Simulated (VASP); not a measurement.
These are modified Becke-Johnson potential (mBJ), VASP's PBE PAW potentials (set 64) (plane waves; VASP) values and carry that method's errors.

Input for VASP

File KPOINTS:
```
K-points
0
gamma
  6 6 6
```

**POSCAR**
```
InAs
1
    0.0000000000     3.0945267078     3.0945267078
    3.0945267078     0.0000000000     3.0945267078
    3.0945267078     3.0945267078     0.0000000000
In As
1 1
Direct
  0.0000000000   0.0000000000   0.0000000000
  0.2500000000   0.2500000000   0.2500000000
```

**INCAR**
```
# general
SYSTEM  = InAs
PREC    = Accurate
ENCUT   = 520
LREAL   = F   # projection in real space or not
LASPH   = T

# electronic loop
EDIFF   = 1E-6
NELM    = 200
ALGO    = Normal
LMAXMIX = 4   # l cut-off of mixed one-centre charges
LMIXTAU = T

# smearing
ISMEAR  = 0
SIGMA   = 0.05   # width (eV)

# functional
METAGGA = MBJ

# ions
ISIF    = 0

# output
LWAVE   = F
LCHARG  = F
```

KPOINTS_OPT:
```
k-points along high-symmetry lines
11
Line-mode
Reciprocal
  0.000000   0.000000   0.000000 ! GAMMA
 -0.500000  -0.500000   0.000000 ! X

 -0.500000  -0.500000   0.000000 ! X
 -0.375000  -0.375000   0.250000 ! U

 -0.375000  -0.000000   0.375000 ! K
  0.000000   0.000000   0.000000 ! GAMMA

  0.000000   0.000000   0.000000 ! GAMMA
 -0.000000  -0.000000   0.500000 ! L

 -0.000000  -0.000000   0.500000 ! L
 -0.500000  -0.250000   0.250000 ! W

 -0.500000  -0.250000   0.250000 ! W
 -0.500000  -0.500000   0.000000 ! X
```

POTCAR, in this order: In_d As (PBE.64 set). Program: vasp_std. Read from the step before: WAVECAR.

Output

File OSZICAR:
```
       N       E                     dE             d eps       ncg     rms          rms(c)
DAV:   1     0.396845039553E+03    0.39685E+03   -0.89728E-01   486   0.139E+01    0.121E+00
DAV:   2     0.396712337961E+03   -0.13270E+00   -0.12355E+00   431   0.134E+01    0.307E+00
DAV:   3     0.396552588989E+03   -0.15975E+00   -0.42808E-02   582   0.229E+00    0.385E+00
DAV:   4     0.396715875228E+03    0.16329E+00   -0.11233E-02   441   0.180E+00    0.311E+00
DAV:   5     0.397171384624E+03    0.45551E+00   -0.24173E-02   471   0.298E+00    0.150E+00
DAV:   6     0.397318076693E+03    0.14669E+00   -0.10351E-02   431   0.778E-01    0.994E-01
DAV:   7     0.397328282238E+03    0.10206E-01   -0.14987E-02   416   0.102E+00    0.774E-01
DAV:   8     0.397487349440E+03    0.15907E+00   -0.10630E-02   451   0.977E-01    0.110E-01
DAV:   9     0.397492476941E+03    0.51275E-02   -0.10268E-03   506   0.319E-01    0.353E-02
DAV:  10     0.397479193652E+03   -0.13283E-01   -0.15629E-04   709   0.974E-02    0.888E-02
DAV:  11     0.397498761157E+03    0.19568E-01   -0.21666E-04   446   0.144E-01    0.146E-01
DAV:  12     0.397478048905E+03   -0.20712E-01   -0.32664E-04   426   0.186E-01    0.668E-02
DAV:  13     0.397482466775E+03    0.44179E-02   -0.47228E-05   431   0.787E-02    0.398E-02
DAV:  14     0.397479120363E+03   -0.33464E-02   -0.10444E-05   456   0.302E-02    0.260E-02
DAV:  15     0.397480887471E+03    0.17671E-02   -0.99580E-07   399   0.102E-02    0.145E-02
DAV:  16     0.397481557076E+03    0.66961E-03   -0.46943E-07   293   0.635E-03    0.520E-03
DAV:  17     0.397481619549E+03    0.62473E-04   -0.16194E-07   233   0.333E-03    0.288E-03
DAV:  18     0.397481784097E+03    0.16455E-03   -0.69448E-08   238   0.201E-03    0.172E-03
DAV:  19     0.397481886670E+03    0.10257E-03   -0.49902E-08   228   0.159E-03    0.109E-03
DAV:  20     0.397482016721E+03    0.13005E-03   -0.23380E-08   238   0.112E-03    0.892E-04
DAV:  21     0.397482032005E+03    0.15283E-04   -0.16263E-08   228   0.922E-04    0.827E-04
DAV:  22     0.397482118519E+03    0.86515E-04   -0.11160E-08   238   0.107E-03    0.948E-04
DAV:  23     0.397482135403E+03    0.16884E-04   -0.61770E-09   238   0.496E-04    0.425E-04
DAV:  24     0.397482159339E+03    0.23936E-04   -0.35114E-09   238   0.396E-04    0.274E-04
DAV:  25     0.397482164821E+03    0.54816E-05   -0.22884E-09   238   0.271E-04    0.134E-04
DAV:  26     0.397482166540E+03    0.17188E-05   -0.15168E-09   238   0.203E-04    0.148E-04
DAV:  27     0.397482163718E+03   -0.28216E-05   -0.11475E-09   238   0.224E-04    0.381E-04
DAV:  28     0.397482162919E+03   -0.79915E-06   -0.79347E-10   238   0.162E-04
   1 F= 0.39748216E+03 E0= 0.39748216E+03  d E =-.237580E-08
       N       E                     dE             ncg
       N       E                     dE             ncg
       N       E                     dE             ncg
       N       E                     dE             ncg
       N       E                     dE             ncg
```

### OUTCAR
```
------------------------ aborting loop because EDIFF is reached ----------------------------------------
  volume of cell :       59.27
      direct lattice vectors                 reciprocal lattice vectors
     0.000000000  3.094526708  3.094526708    -0.161575597  0.161575597  0.161575597
     3.094526708  0.000000000  3.094526708     0.161575597 -0.161575597  0.161575597
     3.094526708  3.094526708  0.000000000     0.161575597  0.161575597 -0.161575597
  FREE ENERGIE OF THE ION-ELECTRON SYSTEM (eV)
  ---------------------------------------------------
  free  energy   TOTEN  =       397.4821629187 eV

  energy  without entropy=      397.4821629211  energy(sigma->0) =      397.48216292

     CMBJ =    1.0000

     CMBJA=   -0.0120

     CMBJB=    1.0230

     CMBJE=    0.5000

    CMBJ =    1.2278
```
(Selected blocks of OUTCAR.)

File OUTCAR:
```
 val. band max:        3.8396898482   @ k =   0.0000   0.0000   0.0000

 cond. band min:       4.1881448692   @ k =   0.0000   0.0000   0.0000


 Fermi energy:         4.0176343206

 k-point     1 :       0.0000    0.0000    0.0000
  band No.  band energies     occupation
      1     -10.8549      2.00000
      2     -10.8548      2.00000
      3     -10.8546      2.00000
      4     -10.7282      2.00000
      5     -10.7282      2.00000
      6      -7.3261      2.00000
      7       3.8395      2.00000
      8       3.8395      2.00000
      9       3.8397      2.00000
     10       4.1881      0.00000
     11       8.1516      0.00000
     12       8.1516      0.00000
     13       8.1527      0.00000

 k-point     2 :       0.1667    0.0000    0.0000
  band No.  band energies     occupation
      1     -10.8730      2.00000
      2     -10.8478      2.00000
      3     -10.8476      2.00000
      4     -10.7279      2.00000
      5     -10.7279      2.00000
      6      -7.0874      2.00000
      7       1.7127      2.00000
      8       3.5869      2.00000
      9       3.5872      2.00000
     10       5.4903      0.00000
     11       8.5124      0.00000
     12       8.5448      0.00000
     13       8.5456      0.00000

 k-point     3 :       0.3333    0.0000    0.0000
  band No.  band energies     occupation
      1     -10.9083      2.00000
      2     -10.8354      2.00000
      3     -10.8353      2.00000
      4     -10.7263      2.00000
      5     -10.7263      2.00000
      6      -6.5009      2.00000
      7      -0.3203      2.00000
      8       3.1828      2.00000
      9       3.1832      2.00000
     10       5.4776      0.00000
     11       8.8985      0.00000
     12       8.8989      0.00000
     13      10.3328      0.00000

 k-point     4 :       0.5000    0.0000    0.0000
  band No.  band energies     occupation
      1     -10.9252      2.00000
      2     -10.8300      2.00000
      3     -10.8299      2.00000
...
```

mBJ is a potential without an energy functional, so only the levels count. Unless said otherwise, spin-orbit coupling is left out, though it shifts the bands of the heavy elements here.

The compound is InAs in the zinc blende structure. It was relaxed first, which changed the volume by +7 %. The cell's shape comes from a PBE relaxation.
